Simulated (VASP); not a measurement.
# LuBi (F-43m) in VASP: notebook

LuBi is run at these levels: PBEsol, r2SCAN, HSE06; tasks: single point.

All numbers are computed with VASP 6.6.1; they aren't measurements. Logs are shortened: lines on timing, memory, paths and dates and some standing lists are left out, and cuts for length are marked.

### Step 1. The cell of the first run

It takes space group F-43m (No. 216, cubic). The conventional cell has a = 6.925 Å, b = 6.925 Å, c = 6.925 Å, α = 90.00°, β = 90.00°, γ = 90.00°. Within 3.9 Å of Lu (site symmetry -43m) lie 4 Bi at 3.00 Å. Within 3.9 Å of Bi (site symmetry -43m) lie 4 Lu at 3.00 Å.

### Step 2. Single point, PBEsol

INCAR

```
SYSTEM = LuBi
  PREC = Accurate
  ENCUT = 600
  EDIFF = 1E-6
  ISMEAR = 1
  SIGMA = 0.001
  LREAL = .FALSE.
  LASPH = .TRUE.
  NELM = 120
  ALGO = Normal
  ISIF = 2
  LWAVE = .FALSE.
  LCHARG = .TRUE.
  GGA = PS
  LELF = .TRUE.
  LVHAR = .TRUE.
  NBANDS = 27
  GGA_COMPAT = .FALSE.
```

KPOINTS

```
regular mesh
0
G
  4 4 4
  0 0 0
```

POSCAR

```
LuBi
1.0
    0.0000000000      3.4623562600      3.4623562600
    3.4623562600      0.0000000000      3.4623562600
    3.4623562600      3.4623562600      0.0000000000
Lu Bi
1 1
Direct
    0.0000000000      0.0000000000      0.0000000000
    0.2500000000      0.2500000000      0.2500000000
```

Potentials or basis: VASP PAW PBE potentials, release 64 (Lu, Bi_d).

On the command line:

```bash
$ cat potpaw_PBE.64/Lu/POTCAR potpaw_PBE.64/Bi_d/POTCAR > POTCAR
$ mpirun -np 1 vasp_std > vasp.out
```

OUTCAR:

```text
SYSTEM = LuBi
   PREC = Accurate
   ENCUT = 600
   EDIFF = 1E-6
   ISMEAR = 1
   LREAL = .FALSE.
   LASPH = .TRUE.
   NELM = 120
   ISIF = 2
   GGA = PS

 ion  position               nearest neighbor table
   1  0.000  0.000  0.000-   2 3.00   2 3.00   2 3.00   2 3.00
   2  0.250  0.250  0.250-   1 3.00   1 3.00   1 3.00   1 3.00

  LATTYP: Found a face centered cubic cell.
 ALAT       =     6.9247125200

  Lattice vectors:

 A1 = (   0.0000000000,   3.4623562600,   3.4623562600)
 A2 = (   3.4623562600,   0.0000000000,   3.4623562600)
 A3 = (   3.4623562600,   3.4623562600,   0.0000000000)

Analysis of symmetry for initial positions (statically):
=====================================================================
 Subroutine PRICEL returns:
 Original cell was already a primitive cell.

 Routine SETGRP: Setting up the symmetry group for a
 face centered cubic supercell.

 Subroutine GETGRP returns: Found 24 space group operations
 (whereof 24 operations were pure point group operations)
 out of a pool of 48 trial point group operations.

The static configuration has the point symmetry T_d .

Analysis of symmetry for dynamics (positions and initial velocities):
=====================================================================
 Subroutine PRICEL returns:
 Original cell was already a primitive cell.

 Routine SETGRP: Setting up the symmetry group for a
 face centered cubic supercell.

 Subroutine GETGRP returns: Found 24 space group operations
 (whereof 24 operations were pure point group operations)
 out of a pool of 48 trial point group operations.

The dynamic configuration has the point symmetry T_d .

 Subroutine INISYM returns: Found 24 space group operations
 (whereof 24 operations are pure point group operations),
 and found     1 'primitive' translations

----------------------------------------------------------------------------------------

                                     Primitive cell

  volume of cell :      83.0128

  direct lattice vectors                    reciprocal lattice vectors
     0.000000000  3.462356260  3.462356260    -0.144410327  0.144410327  0.144410327
     3.462356260  0.000000000  3.462356260     0.144410327 -0.144410327  0.144410327
     3.462356260  3.462356260  0.000000000     0.144410327  0.144410327 -0.144410327

  length of vectors
[... 60 lines left out ...]
   LNONCOLLINEAR =      F non collinear calculations
   LSORBIT =      F    spin-orbit coupling
   LASPH  =      T    aspherical Exc in radial PAW
   ENCUT  =  600.0 eV  44.10 Ry    6.64 a.u.   9.78  9.78  9.78*2*pi/ulx,y,z
   NELM   =    120;   NELMIN=  2; NELMDL= -5     # of ELM steps
   EDIFF  = 0.1E-05   stopping-criterion for ELM
   LREAL  =      F    real-space projection
   EDIFFG = 0.1E-04   stopping-criterion for IOM
   NSW    =      0    number of steps for IOM
   IBRION =     -1    ionic relax: 0-MD 1-quasi-New 2-CG
   NFREE  =      0    steps in history (QN), initial steepest desc. (CG)
   ISIF   =      2    stress and relaxation
   ISYM   =      2    0-nonsym 1-usesym 2-fastsym
   POTIM  = 0.5000    time-step for ionic-motion
   TEBEG  =    0.0;   TEEND  =   0.0 temperature during run
   PSTRESS=    0.0 pullay stress
   NELECT =      40.0000    total number of electrons
   NUPDOWN=      -1.0000    fix difference up-down
   EMIN   =  10.00;   EMAX   =-10.00  energy-range for DOS
   EFERMI =   0.00;   METHOD = LEGACY
   ISMEAR =     1;   SIGMA  =   0.00  broadening in eV -4-tet -1-fermi 0-gaus
   EFERMI_NEDOS =   21; number of points for ismear=-14 and -15
   IALGO  =     38    algorithm
   IMIX   =      4    mixing-type and parameters
     AMIX     =   0.40;   BMIX     =  1.00
     AMIX_MAG =   1.60;   BMIX_MAG =  1.00
  volume/ion in A,a.u.               =      41.51       280.10
  Fermi-wavevector in a.u.,A,eV,Ry     =   1.283452  2.425373 22.412195  1.647250
  Thomas-Fermi vector in A             =   2.415704
   LORBIT       =      0    0 simple, 1 ext, 2 COOP (PROOUT), +10 PAW based schemes
   GGA     = PS    functional components
   LHFCALC =     F    Hartree Fock is set to
   AEXX    =    0.0000 exact exchange contribution
   IVDW    =     0    specifies the selected vdW correction
   LEPSILON=     F    determine dielectric tensor
   LRPA    =     F    only Hartree local field effects (RPA)
 non-spin polarized calculation
 Methfessel and Paxton  Order N= 1 SIGMA  =   0.00
  energy-cutoff  :      600.00
  volume of cell :       83.01
 maximum number of plane-waves:      2788
   NGX = 19   NGY = 19   NGZ = 19

 number of electron      40.0000003 magnetization

 Free energy of the ion-electron system (eV)
  ---------------------------------------------------
  ext. energy  EPLUGINS =         0.00000000
  ---------------------------------------------------
  free energy    TOTEN  =        -9.64859126 eV

  energy without entropy =       -9.64859126  energy(sigma->0) =       -9.64859126

 E-fermi :   1.5481     XC(G=0):  -8.7356

 val. band max:        1.4873618751   @ k =   0.5000   0.5000   0.0000
 cond. band min:       2.9299486296   @ k =   0.5000   0.5000   0.0000
 fundamental gap:      1.4425867546
 Fermi energy:         1.5481005264

 k-point     1 :       0.0000    0.0000    0.0000
  band No.  band energies     occupation
      1     -54.6364      2.00000
      2     -25.2880      2.00000
      3     -25.2880      2.00000
      4     -25.2880      2.00000
      5     -19.1480      2.00000
      6     -19.1480      2.00000
[... 229 lines left out ...]
     26       8.8244      0.00000
     27       9.0702      0.00000

------------------------ aborting loop because EDIFF is reached ----------------------------------------

  FORCE on cell =-STRESS in cart. coord.  units (eV):
  Direction    XX          YY          ZZ          XY          YZ          ZX
  --------------------------------------------------------------------------------------
  -------------------------------------------------------------------------------------
  Total       -0.4137538     -0.4137538     -0.4137538      0.0000000     -0.0000000      0.0000000
  in kB       -7.9855955     -7.9855955     -7.9855955      0.0000000     -0.0000000      0.0000000
  external PRESSURE =      -7.9855955 kB  Pullay stress =       0.0000000 kB

 VOLUME and BASIS-vectors are now :
 -----------------------------------------------------------------------------
  energy-cutoff  :      600.00
  volume of cell :       83.01
      direct lattice vectors                 reciprocal lattice vectors
     0.000000000  3.462356260  3.462356260    -0.144410327  0.144410327  0.144410327
     3.462356260  0.000000000  3.462356260     0.144410327 -0.144410327  0.144410327
     3.462356260  3.462356260  0.000000000     0.144410327  0.144410327 -0.144410327

 POSITION                                       TOTAL-FORCE (eV/Angst)
 -----------------------------------------------------------------------------------
      0.00000      0.00000      0.00000         0.000000      0.000000      0.000000
      1.73118      1.73118      1.73118        -0.000000     -0.000000     -0.000000
 -----------------------------------------------------------------------------------
    total drift:                                0.000000      0.000000      0.000000

  FREE ENERGIE OF THE ION-ELECTRON SYSTEM (eV)
  ---------------------------------------------------
  free  energy   TOTEN  =        -9.6485912588 eV

  energy  without entropy=       -9.6485912588  energy(sigma->0) =       -9.64859126
```

Run time: 24 s. Hardware: 1 thread of Intel Xeon (Emerald Rapids), shared host; peak memory 0.25 GiB.

Results:

| Quantity | Value |
| --- | --- |
| Free energy | -9.6486 eV |
| Pressure | -0.8 GPa |
| Band gap on the k mesh | 1.44 eV |

Caveat: the structure was generated, so it needn't be the stable form of LuBi; the PAW data sets were made with another functional, which shifts forces and pressure a little; spin-orbit coupling is left out, which moves the levels of the heavy elements. A k mesh can miss the band edges.

### Step 3. Single point, PBEsol

INCAR

```
SYSTEM = LuBi
PREC = Accurate
ENCUT = 600
EDIFF = 1E-6
ISMEAR = 0
SIGMA = 0.01
LREAL = .False.
LASPH = .True.
NELM = 120
ALGO = Normal
ISIF = 2
LWAVE = .False.
LCHARG = .True.
GGA = PS
LELF = .True.
LVHAR = .True.
NBANDS = 27
GGA_COMPAT = .False.
```

KPOINTS

```
Automatic mesh
0
Gamma
  4 4 4
  0 0 0
```

POSCAR is that of step 2.

Potentials or basis: VASP PAW PBE potentials, release 64 (Lu, Bi_d).

On the command line:

```bash
$ cat potpaw_PBE.64/Lu/POTCAR potpaw_PBE.64/Bi_d/POTCAR > POTCAR
$ mpirun -np 1 vasp_std > vasp.out
```

Run time: 51 s. Hardware: 1 thread of Intel Xeon 8481C, shared host; peak memory 0.25 GiB.

Results (log left out):

```yaml
Free_energy: -9.6486 eV
Pressure: -0.8 GPa
Band_gap_on_the_k_mesh: 1.44 eV
```

Levels at points of the mesh, in eV from the valence-band top:
```csv
k point,band 18,band 19,band 20,band 21,band 22,band 23
"(0.00, 0.00, 0.00)",-0.36,-0.36,-0.36,1.74,3.05,3.05
"(0.50, 0.00, 0.00)",-2.18,-0.17,-0.17,2.59,3.24,3.24
"(0.50, 0.50, 0.00)",-2.30,0.00,0.00,1.44,2.33,3.52
```

Caveat: the structure was generated, so it needn't be the stable form of LuBi; the PAW data sets were made with another functional, which shifts forces and pressure a little; spin-orbit coupling is left out, which moves the levels of the heavy elements. A k mesh can miss the band edges.

### Step 4. Single point, PBEsol

INCAR

```
SYSTEM = LuBi
PREC = Accurate ; ENCUT = 600
EDIFF = 1E-6 ; ISMEAR = 1
SIGMA = 0.05 ; LREAL = .FALSE.
LASPH = .TRUE. ; NELM = 120
ALGO = Normal ; ISIF = 2
LWAVE = .FALSE. ; LCHARG = .TRUE.
GGA = PS ; LELF = .TRUE.
LVHAR = .TRUE. ; NBANDS = 27
GGA_COMPAT = .FALSE.
```

KPOINTS

```
Automatic mesh
0
G
  4 4 4
  0 0 0
```

POSCAR is that of step 3.

On the command line:

```bash
$ cat potpaw_PBE.64/Lu/POTCAR potpaw_PBE.64/Bi_d/POTCAR > POTCAR
$ mpirun -np 1 vasp_std > vasp.out
```

Wall time 28 s (1 thread of Intel Xeon 8481C, shared host); peak memory 0.25 GiB.

It converged, with:

| Property | Result |
| --- | --- |
| Free energy | -9.6483 eV |
| Pressure | -0.8 GPa |
| Band gap on the k mesh | 1.44 eV |

Levels at points of the mesh, in eV from the valence-band top:
```
           k point  band 18  band 19  band 20  band 21  band 22  band 23
(0.00, 0.00, 0.00)    -0.36    -0.36    -0.36     1.74     3.05     3.05
(0.50, 0.00, 0.00)    -2.18    -0.17    -0.17     2.59     3.24     3.24
(0.50, 0.50, 0.00)    -2.30     0.00     0.00     1.44     2.33     3.52
```

Caveat: the structure was generated, so it needn't be the stable form of LuBi; the PAW data sets were made with another functional, which shifts forces and pressure a little; spin-orbit coupling is left out, which moves the levels of the heavy elements. A k mesh can miss the band edges.

### Step 5. Single point, r2SCAN

POSCAR is that of step 4.

INCAR.step1

```
  PREC = Accurate
  ENCUT = 660
  ISMEAR = 0
  SIGMA = 0.01
  LREAL = F
  LASPH = T
  NELM = 120
  NBANDS = 27
  GGA = PE
  ALGO = Normal
  EDIFF = 1E-5
  LWAVE = T
  LCHARG = F
  GGA_COMPAT = F
```

INCAR.step2

```
  PREC = Accurate
  ENCUT = 660
  EDIFF = 1E-6
  ISMEAR = 0
  SIGMA = 0.01
  LREAL = F
  LASPH = T
  NELM = 120
  ALGO = Normal
  ISIF = 2
  LWAVE = F
  LCHARG = F
  METAGGA = R2SCAN
  LMIXTAU = T
  NBANDS = 27
  ISTART = 1
  GGA_COMPAT = F
```

KPOINTS

```
Automatic mesh
0
Gamma
  4 4 4
```

On the command line:

```bash
$ cat potpaw_PBE.64/Lu/POTCAR potpaw_PBE.64/Bi_d/POTCAR > POTCAR
$ cp INCAR.step1 INCAR
$ mpirun -np 1 vasp_std > vasp.out
$ cp INCAR.step2 INCAR
$ mpirun -np 1 vasp_std > vasp.out
```

Wall time 2.3 min (1 thread of Intel Xeon 8481C, shared host); peak memory 0.3 GiB.

The run converged. Its results:

```yaml
Free_energy: -97.4924 eV
Pressure: 0.1 GPa
Band_gap_on_the_k_mesh: 1.82 eV
```

Levels at points of the mesh, in eV from the valence-band top:
```csv
k point,band 16,band 17,band 18,band 19,band 20,band 21,band 22,band 23,band 24,band 25
"(0.00, 0.00, 0.00)",-4.86,-4.85,-0.33,-0.33,-0.33,2.42,3.51,3.51,7.17,7.17
"(0.50, 0.00, 0.00)",-4.86,-4.86,-2.11,-0.13,-0.13,3.10,3.71,3.71,4.81,4.94
"(0.50, 0.50, 0.00)",-4.87,-4.86,-2.22,0.00,0.00,1.82,2.87,4.05,4.18,4.18
```

Caveat: the structure was generated, so it needn't be the stable form of LuBi; the PAW data sets were made with another functional, which shifts forces and pressure a little; spin-orbit coupling is left out, which moves the levels of the heavy elements. A k mesh can miss the band edges.

### Step 6. Single point, HSE06

POSCAR is that of step 5.

INCAR.step1

```
PREC = Accurate
ENCUT = 520
EDIFF = 1E-5
ISMEAR = 0
SIGMA = 0.01
LREAL = False
LASPH = True
NELM = 60
ALGO = Normal
ISIF = 2
LWAVE = True
LCHARG = False
GGA = PE
NBANDS = 27
```

INCAR.step2

```
PREC = Accurate
ENCUT = 520
EDIFF = 1E-6
ISMEAR = 0
SIGMA = 0.01
LREAL = False
LASPH = True
NELM = 60
ALGO = Normal
ISIF = 2
LWAVE = False
LCHARG = False
GGA = PE
LHFCALC = True
HFSCREEN = 0.2079
PRECFOCK = Normal
ISTART = 1
NBANDS = 27
```

KPOINTS

```
regular mesh
0
Gamma
  4 4 4
```

Potentials or basis: VASP PAW PBE potentials, release 64 (Lu, Bi_d).

On the command line:

```bash
$ cat potpaw_PBE.64/Lu/POTCAR potpaw_PBE.64/Bi_d/POTCAR > POTCAR
$ cp INCAR.step1 INCAR
$ mpirun -np 1 vasp_std > vasp.out
$ cp INCAR.step2 INCAR
$ mpirun -np 1 vasp_std > vasp.out
```

OUTCAR:

```text
PREC = Accurate
   ENCUT = 520
   EDIFF = 1E-6
   ISMEAR = 0
   LREAL = False
   LASPH = True
   NELM = 60
   ISIF = 2
   GGA = PE
   LHFCALC = True
   HFSCREEN = 0.2079
   PRECFOCK = Normal
   ISTART = 1

 ion  position               nearest neighbor table
   1  0.000  0.000  0.000-   2 3.00   2 3.00   2 3.00   2 3.00
   2  0.250  0.250  0.250-   1 3.00   1 3.00   1 3.00   1 3.00

  LATTYP: Found a face centered cubic cell.
 ALAT       =     6.9247125200

  Lattice vectors:
[... 416 lines left out ...]

------------------------ aborting loop because EDIFF is reached ----------------------------------------

  FORCE on cell =-STRESS in cart. coord.  units (eV):
  Direction    XX          YY          ZZ          XY          YZ          ZX
  --------------------------------------------------------------------------------------
  -------------------------------------------------------------------------------------
  Total        0.3039089      0.3039089      0.3039089     -0.0000000     -0.0000000     -0.0000000
  in kB        5.8655501      5.8655501      5.8655501     -0.0000000     -0.0000000     -0.0000000
  external PRESSURE =       5.8655501 kB  Pullay stress =       0.0000000 kB

 VOLUME and BASIS-vectors are now :
 -----------------------------------------------------------------------------
  energy-cutoff  :      520.00
  volume of cell :       83.01
      direct lattice vectors                 reciprocal lattice vectors
     0.000000000  3.462356260  3.462356260    -0.144410327  0.144410327  0.144410327
     3.462356260  0.000000000  3.462356260     0.144410327 -0.144410327  0.144410327
     3.462356260  3.462356260  0.000000000     0.144410327  0.144410327 -0.144410327

 POSITION                                       TOTAL-FORCE (eV/Angst)
 -----------------------------------------------------------------------------------
      0.00000      0.00000      0.00000         0.000000      0.000000     -0.000000
      1.73118      1.73118      1.73118        -0.000000     -0.000000      0.000000
 -----------------------------------------------------------------------------------
    total drift:                                0.000031     -0.000032     -0.000010

  FREE ENERGIE OF THE ION-ELECTRON SYSTEM (eV)
  ---------------------------------------------------
  free  energy   TOTEN  =       -10.4697539809 eV

  energy  without entropy=      -10.4697539809  energy(sigma->0) =      -10.46975398
```

OSZICAR.step1:

```text
N       E                     dE             d eps       ncg     rms          rms(c)
DAV:   1     0.318009239534E+03    0.31801E+03   -0.18522E+04   572   0.431E+03
DAV:   2     0.270110489322E+02   -0.29100E+03   -0.28432E+03   456   0.627E+02
DAV:   3    -0.761581428671E+01   -0.34627E+02   -0.34320E+02   494   0.152E+02
DAV:   4    -0.928746963502E+01   -0.16717E+01   -0.16637E+01   656   0.318E+01
DAV:   5    -0.935403434747E+01   -0.66565E-01   -0.66520E-01   634   0.552E+00    0.526E+00
DAV:   6    -0.897276160102E+01    0.38127E+00   -0.72249E-01   653   0.893E+00    0.259E+00
DAV:   7    -0.891071361456E+01    0.62048E-01   -0.32658E-01   602   0.329E+00    0.593E-01
DAV:   8    -0.891523752385E+01   -0.45239E-02   -0.54017E-02   613   0.258E+00    0.248E-01
DAV:   9    -0.891617551098E+01   -0.93799E-03   -0.35129E-03   602   0.724E-01    0.120E-01
DAV:  10    -0.891662077529E+01   -0.44526E-03   -0.11589E-03   591   0.305E-01    0.227E-02
DAV:  11    -0.891663492950E+01   -0.14154E-04   -0.88512E-05   440   0.699E-02    0.107E-02
DAV:  12    -0.891664934939E+01   -0.14420E-04   -0.57756E-05   431   0.573E-02    0.598E-03
DAV:  13    -0.891664790649E+01    0.14429E-05   -0.10104E-05   321   0.376E-02
   1 F= -.89166479E+01 E0= -.89166479E+01  d E =-.918061E-64
```

Wall time 78 min (1 thread of Oxide Virtual Turin-like, shared host); peak memory 0.3 GiB.

What came out:

```
Free energy            : -10.4698 eV
Pressure               : 0.6 GPa
Band gap on the k mesh : 2.13 eV
```

Levels at points of the mesh, in eV from the valence-band top:
```tsv
k point	band 17	band 18	band 19	band 20	band 21	band 22	band 23	band 24
(0.00, 0.00, 0.00)	-7.56	-0.30	-0.30	-0.30	2.52	4.06	4.06	7.59
(0.50, 0.00, 0.00)	-7.58	-2.31	-0.10	-0.10	3.44	4.25	4.25	5.13
(0.50, 0.50, 0.00)	-7.58	-2.42	0.00	0.00	2.13	3.18	4.67	4.77
```

Caveat: the structure was generated, so it needn't be the stable form of LuBi; the PAW data sets were made with another functional, which shifts forces and pressure a little; spin-orbit coupling is left out, which moves the levels of the heavy elements. A k mesh can miss the band edges.

### Step 7. The runs side by side

| level | cutoff (eV) | smearing | grid for exact exchange (PRECFOCK) | share of exact exchange | screening parameter | gap on the mesh (eV) | pressure (GPa) |
| --- | --- | --- | --- | --- | --- | --- | --- |
| PBEsol | 600 | methfessel-paxton 0.001 eV | - | - | - | 1.44 | -0.8 |
| PBEsol | 600 | gaussian 0.01 eV | - | - | - | 1.44 | -0.8 |
| PBEsol | 600 | methfessel-paxton 0.05 eV | - | - | - | 1.44 | -0.8 |
| r2SCAN | 660 | gaussian 0.01 eV | - | - | - | 1.82 | 0.1 |
| HSE06 | 520 | gaussian 0.01 eV | Normal | 0.25 | 0.2079 1/Å | 2.13 | 0.6 |

Alike in all rows: task single point; potentials or basis VASP PAW PBE potentials, release 64 (Lu, Bi_d); no spin polarisation; cell as given; k mesh 4 × 4 × 4.

On the cell as given the gap runs from 1.44 eV (PBEsol) to 2.13 eV (HSE06). The pressure there spans -0.8 GPa (PBEsol) to 0.6 GPa (HSE06); a positive pressure means that this level wants a larger cell, a negative one a smaller.

Caveats: the structure was generated, so it needn't be the stable form of LuBi; the PAW data sets were made with another functional, which shifts forces and pressure a little; spin-orbit coupling is left out, which moves the levels of the heavy elements.

Absolute energies hang on the potentials; compare differences alone.
